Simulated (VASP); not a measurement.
Data:

```
Ti24NO47
1.0
    9.31125     0.00000     0.00000
    0.00000     9.31125     0.00000
    0.00000     0.00000     8.90603
Ti O N
24 47 1
Direct
  0.00000   0.00000   0.00000
  0.25000   0.25000   0.16667
  0.00000   0.00000   0.33333
  0.25000   0.25000   0.50000
  0.00000   0.00000   0.66667
  0.25000   0.25000   0.83333
  0.00000   0.50000   0.00000
  0.25000   0.75000   0.16667
  0.00000   0.50000   0.33333
  0.24583   0.74601   0.49820
  0.00000   0.50000   0.66667
  0.25000   0.75000   0.83333
  0.50000   0.00000   0.00000
  0.75000   0.25000   0.16667
  0.50000   0.00000   0.33333
  0.75000   0.25000   0.50000
  0.50000   0.00000   0.66667
  0.75000   0.25000   0.83333
  0.50000   0.50000   0.00000
  0.75000   0.75000   0.16667
  0.50511   0.49974   0.33510
  0.75000   0.75000   0.50000
  0.50309   0.50208   0.66242
  0.75000   0.75000   0.83333
  0.15250   0.15250   0.00000
  0.40250   0.09750   0.16667
  0.09750   0.40250   0.16667
  0.34750   0.34750   0.00000
  0.15250   0.15250   0.33333
  0.40250   0.09750   0.50000
  0.09750   0.40250   0.50000
  0.34901   0.34242   0.33091
  0.15250   0.15250   0.66667
  0.40250   0.09750   0.83333
  0.09750   0.40250   0.83333
  0.34218   0.35079   0.66671
  0.15250   0.65250   0.00000
  0.40503   0.60250   0.16702
  0.09750   0.90250   0.16667
  0.34750   0.84750   0.00000
  0.14846   0.65471   0.33430
  0.09750   0.90250   0.50000
  0.34414   0.84997   0.33857
  0.15413   0.65246   0.66214
  0.39721   0.59783   0.83338
  0.09750   0.90250   0.83333
  0.34754   0.84489   0.66570
  0.65250   0.15250   0.00000
  0.90250   0.09750   0.16667
  0.59750   0.40250   0.16667
  0.84750   0.34750   0.00000
  0.65250   0.15250   0.33333
  0.90250   0.09750   0.50000
  0.60263   0.40162   0.50444
  0.84750   0.34750   0.33333
  0.65250   0.15250   0.66667
  0.90250   0.09750   0.83333
  0.59750   0.40250   0.83333
  0.84750   0.34750   0.66667
  0.65250   0.65250   0.00000
  0.90250   0.59750   0.16667
  0.59750   0.90250   0.16667
  0.84750   0.84750   0.00000
  0.65219   0.65317   0.32861
  0.90250   0.59750   0.50000
  0.59750   0.90250   0.50000
  0.84750   0.84750   0.33333
  0.64933   0.65151   0.66959
  0.90250   0.59750   0.83333
  0.59750   0.90250   0.83333
  0.84750   0.84750   0.66667
  0.40021   0.59788   0.50348
```
Cell charge +1.

The numbers are results of PBE GGA, VASP's PBE PAW potentials (set 64) (plane waves; VASP), not measurements. Settings: PREC = Normal, LREAL = Auto, ISYM = 0, NELECT = 382.0, EDIFF = 1E-5, 400 eV cut-off, 1×1×1 Γ-centred mesh, Gaussian smearing of 0.050 eV, potentials Ti O N.

The cell is charged, with a uniform compensating background. The supercell is sampled at Γ alone, which is coarse: total energies, pressure and levels can be off, energies of defects by several tenths of an eV.

Task: The ions are relaxed. What does this cell relax into?

Result: 
```
Ti24NO47
1.0
    9.31125     0.00000     0.00000
    0.00000     9.31125     0.00000
    0.00000     0.00000     8.90603
Ti O N
24 47 1
Direct
  0.01119   0.00152   0.99703
  0.25848   0.25106   0.16362
  0.00765   0.00558   0.32988
  0.25739   0.25022   0.49679
  0.00870   0.00538   0.66479
  0.25900   0.25157   0.83054
  0.99521   0.48940   0.99719
  0.25075   0.73880   0.16291
  0.99532   0.49079   0.33041
  0.24443   0.74396   0.49717
  0.99539   0.49074   0.66368
  0.25246   0.73712   0.83137
  0.49623   0.99058   0.99644
  0.74829   0.24044   0.16185
  0.49595   0.99111   0.32993
  0.74943   0.24069   0.49491
  0.49574   0.99108   0.66317
  0.74928   0.23968   0.82824
  0.51146   0.49946   0.99915
  0.75814   0.75075   0.16340
  0.50937   0.50464   0.33342
  0.76161   0.75426   0.49836
  0.51166   0.50093   0.66340
  0.75777   0.74973   0.83218
  0.15088   0.15576   0.00190
  0.40022   0.10073   0.16922
  0.09635   0.40492   0.16753
  0.34598   0.35079   0.00116
  0.15089   0.15645   0.33466
  0.39914   0.09961   0.50163
  0.09496   0.40369   0.50095
  0.34707   0.35222   0.33613
  0.15107   0.15649   0.66948
  0.40063   0.10102   0.83422
  0.09641   0.40485   0.83405
  0.34743   0.35223   0.66612
  0.14899   0.65392   0.00067
  0.40060   0.59935   0.16757
  0.09677   0.90398   0.16916
  0.34462   0.85017   0.00164
  0.14880   0.65254   0.33345
  0.09399   0.90628   0.50140
  0.34591   0.84883   0.33592
  0.14901   0.65245   0.66799
  0.40088   0.59872   0.83685
  0.09694   0.90400   0.83350
  0.34593   0.84861   0.66758
  0.65059   0.15081   0.00041
  0.90092   0.09952   0.16835
  0.59725   0.40145   0.16538
  0.84699   0.34814   0.00182
  0.65005   0.15242   0.33343
  0.90027   0.09966   0.50226
  0.59864   0.40179   0.50032
  0.84553   0.34884   0.33502
  0.64983   0.15256   0.66683
  0.90088   0.09883   0.83626
  0.59781   0.40065   0.83862
  0.84532   0.34892   0.66865
  0.65095   0.65563   0.00215
  0.89929   0.59996   0.16920
  0.59522   0.90371   0.16746
  0.84610   0.85084   0.00108
  0.64915   0.65538   0.33820
  0.90113   0.60164   0.50169
  0.59683   0.90520   0.50065
  0.84591   0.85096   0.33306
  0.64946   0.65458   0.66663
  0.89932   0.59984   0.83450
  0.59504   0.90351   0.83368
  0.84558   0.85067   0.66935
  0.39864   0.59993   0.50300
```
Cell charge +1.

Task: How much energy does the relaxation gain?

Result: The energy (σ→0) changes by -6.4 meV/atom, in 58 ionic steps.

The cell is a supercell with a defect, built from TiO2 (rutile): N_O, charge +1. The run is not spin-polarised, so no state with unpaired spins was tried. Titanium atoms far from the nitrogen shift about as much as those next to it: the host lattice itself distorts in this fixed cell at Γ alone, so the energy gained is not that of the defect's surroundings only.
